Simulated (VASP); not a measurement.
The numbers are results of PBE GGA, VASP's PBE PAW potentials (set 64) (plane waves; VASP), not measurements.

A VASP calculation is set up with these files.

### KPOINTS
```
Automatic mesh
0
Gamma
14 14 14
0 0 0
```

INCAR:
```
# general
SYSTEM  = Na
PREC    = Accurate
ENCUT   = 500
LREAL   = .False.
LASPH   = .True.

# electronic loop
EDIFF   = 1E-6
NELM    = 100
ALGO    = Normal

# smearing
ISMEAR  = 1
SIGMA   = 0.1

# functional
GGA     = PE

# ions
IBRION  = 2
NSW     = 40
ISIF    = 3
EDIFFG  = -0.02
PSTRESS = 200

# output
LWAVE   = .False.
LCHARG  = .False.
```

POSCAR:
```
Na
1
   -1.7747055648     1.7747055648     1.7747055648
    1.7747055648    -1.7747055648     1.7747055648
    1.7747055648     1.7747055648    -1.7747055648
Na
1
Direct
  0.0000000000   0.0000000000   0.0000000000
```

POTCAR, in this order: Na_pv (PBE.64 set). Program: vasp_std.

Output

### OSZICAR
```
       N       E                     dE             d eps       ncg     rms          rms(c)
DAV:   1     0.183747120539E+02    0.18375E+02   -0.42249E+03  1456   0.953E+02
DAV:   2    -0.747627955664E+00   -0.19122E+02   -0.19100E+02  1575   0.136E+02
DAV:   3    -0.100830227968E+01   -0.26067E+00   -0.26067E+00  1757   0.223E+01
DAV:   4    -0.100994305924E+01   -0.16408E-02   -0.16408E-02  1855   0.163E+00
DAV:   5    -0.100995766615E+01   -0.14607E-04   -0.14607E-04  1764   0.124E-01    0.331E-01
DAV:   6    -0.100745585303E+01    0.25018E-02   -0.88525E-04  1897   0.483E-01    0.210E-01
DAV:   7    -0.100570448517E+01    0.17514E-02   -0.16021E-03  2044   0.583E-01    0.210E-02
DAV:   8    -0.100570431309E+01    0.17208E-06   -0.48587E-05  1687   0.165E-01    0.290E-03
DAV:   9    -0.100570431752E+01   -0.44363E-08   -0.33377E-07   868   0.844E-03
   1 F= 0.17852861E+01 E0= 0.17855377E+01  d E =0.178529E+01
       N       E                     dE             d eps       ncg     rms          rms(c)
DAV:   1    -0.246621126951E+01   -0.14605E+01   -0.48751E+01  1456   0.143E+02    0.973E+00
DAV:   2    -0.104225713217E+01    0.14240E+01   -0.23169E+00  1477   0.365E+01    0.472E+00
DAV:   3    -0.642760893341E+00    0.39950E+00   -0.58529E-01  1484   0.174E+01    0.800E-01
DAV:   4    -0.610168624765E+00    0.32592E-01   -0.95188E-03  1582   0.240E+00    0.495E-02
DAV:   5    -0.609282269298E+00    0.88636E-03   -0.29373E-03  1526   0.132E+00    0.163E-02
DAV:   6    -0.609278625044E+00    0.36443E-05   -0.14317E-05  1778   0.586E-02    0.511E-03
DAV:   7    -0.609275888247E+00    0.27368E-05   -0.10543E-05  1491   0.755E-02    0.356E-04
DAV:   8    -0.609275876848E+00    0.11399E-07   -0.55422E-08   784   0.447E-03
   2 F= 0.16482889E+01 E0= 0.16485482E+01  d E =-.136997E+00
       N       E                     dE             d eps       ncg     rms          rms(c)
DAV:   1    -0.662766696821E+00   -0.53491E-01   -0.40178E-01  1456   0.154E+01    0.755E-01
DAV:   2    -0.653821550174E+00    0.89451E-02   -0.10813E-02  1456   0.245E+00    0.382E-01
DAV:   3    -0.650915635322E+00    0.29059E-02   -0.52791E-03  1505   0.163E+00    0.378E-02
DAV:   4    -0.650717167393E+00    0.19847E-03   -0.22964E-04  1526   0.380E-01    0.390E-03
DAV:   5    -0.650716386382E+00    0.78101E-06   -0.95587E-07  1001   0.174E-02
   3 F= 0.16470360E+01 E0= 0.16472946E+01  d E =-.138250E+00
       N       E                     dE             d eps       ncg     rms          rms(c)
DAV:   1    -0.642048243953E+00    0.86689E-02   -0.20290E-02  1456   0.341E+00    0.173E-01
DAV:   2    -0.641584496975E+00    0.46375E-03   -0.57734E-04  1470   0.568E-01    0.872E-02
DAV:   3    -0.641431496118E+00    0.15300E-03   -0.26773E-04  1477   0.367E-01    0.912E-03
DAV:   4    -0.641420863805E+00    0.10632E-04   -0.10635E-05  1554   0.820E-02    0.763E-04
DAV:   5    -0.641420837665E+00    0.26140E-07   -0.37344E-08   770   0.372E-03
   4 F= 0.16471112E+01 E0= 0.16473700E+01  d E =-.138175E+00
       N       E                     dE             d eps       ncg     rms          rms(c)
DAV:   1    -0.655470535147E+00   -0.14050E-01   -0.39591E-02  1456   0.480E+00    0.239E-01
DAV:   2    -0.654572208223E+00    0.89833E-03   -0.10973E-03  1456   0.782E-01    0.121E-01
DAV:   3    -0.654285453869E+00    0.28675E-03   -0.52079E-04  1505   0.511E-01    0.123E-02
DAV:   4    -0.654265812018E+00    0.19642E-04   -0.21496E-05  1526   0.116E-01    0.113E-03
DAV:   5    -0.654265687609E+00    0.12441E-06   -0.77306E-08   805   0.480E-03
   5 F= 0.16470405E+01 E0= 0.16472991E+01  d E =-.707302E-04
```

OUTCAR:
```
------------------------ aborting loop because EDIFF is reached ----------------------------------------
  FORCE on cell =-STRESS in cart. coord.  units (eV):
  Direction    XX          YY          ZZ          XY          YZ          ZX
  --------------------------------------------------------------------------------------
  Total        2.2851323      2.2851323      2.2851323      0.0000000     -0.0000000      0.0000000
  in kB      198.5943718    198.5943718    198.5943718      0.0000000     -0.0000000      0.0000000
  external PRESSURE =      -1.4056282 kB  Pullay stress =     200.0000000 kB
  volume of cell :       18.44
      direct lattice vectors                 reciprocal lattice vectors
    -1.664172474  1.664172474  1.664172474     0.000000000  0.300449628  0.300449628
     1.664172474 -1.664172474  1.664172474     0.300449628  0.000000000  0.300449628
     1.664172474  1.664172474 -1.664172474     0.300449628  0.300449628  0.000000000
 POSITION                                       TOTAL-FORCE (eV/Angst)
 -----------------------------------------------------------------------------------
      1.66417      1.66417      1.66417        -0.000000      0.000000     -0.000000
 -----------------------------------------------------------------------------------
    total drift:                               -0.000000     -0.000000      0.000000
  FREE ENERGIE OF THE ION-ELECTRON SYSTEM (eV)
  ---------------------------------------------------
  free  energy   TOTEN  =        -0.6542656876 eV

  energy  without entropy=       -0.6534899367  energy(sigma->0) =       -0.65400710
  enthalpy is  TOTEN    =         1.6470405132 eV   P V=        2.3013062008

 reached required accuracy - stopping structural energy minimisation
```
(Selected blocks of OUTCAR.)

CONTCAR:
```
Na
   1.00000000000000
    -1.6641724740230885    1.6641724740230885    1.6641724740230885
     1.6641724740230885   -1.6641724740230885    1.6641724740230885
     1.6641724740230885    1.6641724740230885   -1.6641724740230885
  Na
     1
Direct
     1.0000000000000000    1.0000000000000000    1.0000000000000000
```

OUTCAR:
```
 val. band max:        3.3357338933   @ k =   0.2857   0.2143   0.0000

 cond. band min:       3.4594670971   @ k =   0.3571   0.0714   0.0714


 Fermi energy:         3.3572697004

 k-point     1 :       0.0000    0.0000    0.0000
  band No.  band energies     occupation
      1     -21.4788      2.00000
      2     -21.4788      2.00000
      3     -21.4788      2.00000
      4      -1.7271      2.00000
      5      20.3481      0.00000
      6      20.3481      0.00000
      7      20.3481      0.00000

 k-point     2 :       0.0714    0.0000    0.0000
  band No.  band energies     occupation
      1     -21.4963      2.00000
      2     -21.4836      2.00000
      3     -21.4790      2.00000
      4      -1.5764      2.00000
      5      18.7333      0.00000
      6      19.4418      0.00000
      7      20.2185      0.00000

 k-point     3 :       0.1429    0.0000    0.0000
  band No.  band energies     occupation
      1     -21.5448      2.00000
      2     -21.4971      2.00000
      3     -21.4795      2.00000
      4      -1.1298      2.00000
      5      16.0176      0.00000
      6      18.0962      0.00000
      7      19.9048      0.00000

 k-point     4 :       0.2143    0.0000    0.0000
  band No.  band energies     occupation
      1     -21.6136      2.00000
      2     -21.5166      2.00000
      3     -21.4803      2.00000
      4      -0.4029      2.00000
      5      13.4143      0.00000
      6      16.9151      0.00000
      7      19.0381      0.00000

 k-point     5 :       0.2857    0.0000    0.0000
  band No.  band energies     occupation
      1     -21.6882      2.00000
      2     -21.5382      2.00000
      3     -21.4812      2.00000
      4       0.5820      2.00000
      5      11.0063      0.00000
      6      15.9776      0.00000
      7      18.3577      0.00000

 k-point     6 :       0.3571    0.0000    0.0000
  band No.  band energies     occupation
      1     -21.7540      2.00000
...
```

Energy and stress use the plane-wave basis of the starting cell.

The crystal is Na in the bcc structure, a metal: the space between "val. band max" and "cond. band min" comes from the finite k-mesh and isn't a band gap. This run relaxes it under an external pressure of 20 GPa. Symmetry was kept, so distortions that lower it aren't found.
